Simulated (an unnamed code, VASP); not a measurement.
RbAg: VASP beside the unnamed code

INCAR

```
SYSTEM = RbAg
ALGO = Fast
EDIFF = 1E-7
ENCUT = 520
GGA = PE
ISIF = 2
ISMEAR = -1
LASPH = .True.
LCHARG = .False.
LREAL = .False.
LWAVE = .False.
NBANDS = 17
NELM = 80
PREC = Accurate
SIGMA = 0.1
```

Contents of KPOINTS:

```
k-points
0
Gamma
  7 7 7
  0 0 0
```

Contents of POSCAR:

```
RbAg
1.0
    0.0000000000      3.2807170000      3.2807170000
    3.2807170000      0.0000000000      3.2807170000
    3.2807170000      3.2807170000      0.0000000000
Rb Ag
1 1
Direct
    0.0000000000      0.0000000000      0.0000000000
    0.5000000000      0.5000000000      0.5000000000
```

Input for the unnamed code:

```yaml
crystal:
  lattice:
    - [0.0, 3.280717, 3.280717]
    - [3.280717, 0.0, 3.280717]
    - [3.280717, 3.280717, 0.0]
  atoms:
    - { symbol: Rb, position: [0.0, 0.0, 0.0] }
    - { symbol: Ag, position: [0.5, 0.5, 0.5] }
  symmetry: { tolerance: 0.0003 }
kpoints:
  mp_grid: { grid: [7, 7, 7], shift: [0, 0, 0] }
  band_path:
    path:
      - [0.0, 0.0, 0.0]
      - [0.5, 0.0, 0.5]
      - [0.625, 0.25, 0.625]
      - [0.375, 0.375, 0.75]
      - [0.0, 0.0, 0.0]
      - [0.5, 0.5, 0.5]
      - [0.5, 0.25, 0.75]
      - [0.5, 0.0, 0.5]
    npoints: 8
magnetization:
  spin_polarized: false
scf:
  occupations: { method: fermi_dirac }
  lower_state_search: "off"
  max_iter: 200
hamiltonian:
  pseudopotentials: { kind: paw }
  xc: pbe
basis:
  ecutwfc: 420
  fft_grid_basis: typed
output:
  forces: true
  stress: true
  eigenvalues: true
  bader: true
  populations: true
  elf: true
  write_potential: true
  volumetric_format: npy
  dos:
    e_range: [-12, 8]
    de: 0.05
    projected: { site_lists: { Ag: [Ag], Rb: [Rb] } }
checkpoint:
  read: saved_state
```

Alike in both runs: task single point; functional PBE; k mesh 7 × 7 × 7; no spin polarisation.

|  | VASP | unnamed code |
| --- | --- | --- |
| version | VASP 6.6.1 | unnamed code |
| potentials or method | VASP PAW PBE potentials, release 64 (Rb_sv, Ag) | PAW plane waves |
| plane-wave cutoff (eV) | 520 | 420 |
| occupations | fermi-dirac, width 0.1 eV | fermi-dirac |
| valence electrons in the cell | 20 | 28 |

```csv
,VASP,unnamed code,unnamed code less VASP
pressure (GPa),5.0,5.0,-0.02
```

The two sets of potentials don't hold the same shells in valence.

Caveats: an odd mesh through Γ misses points on the zone boundary, where band edges often lie.
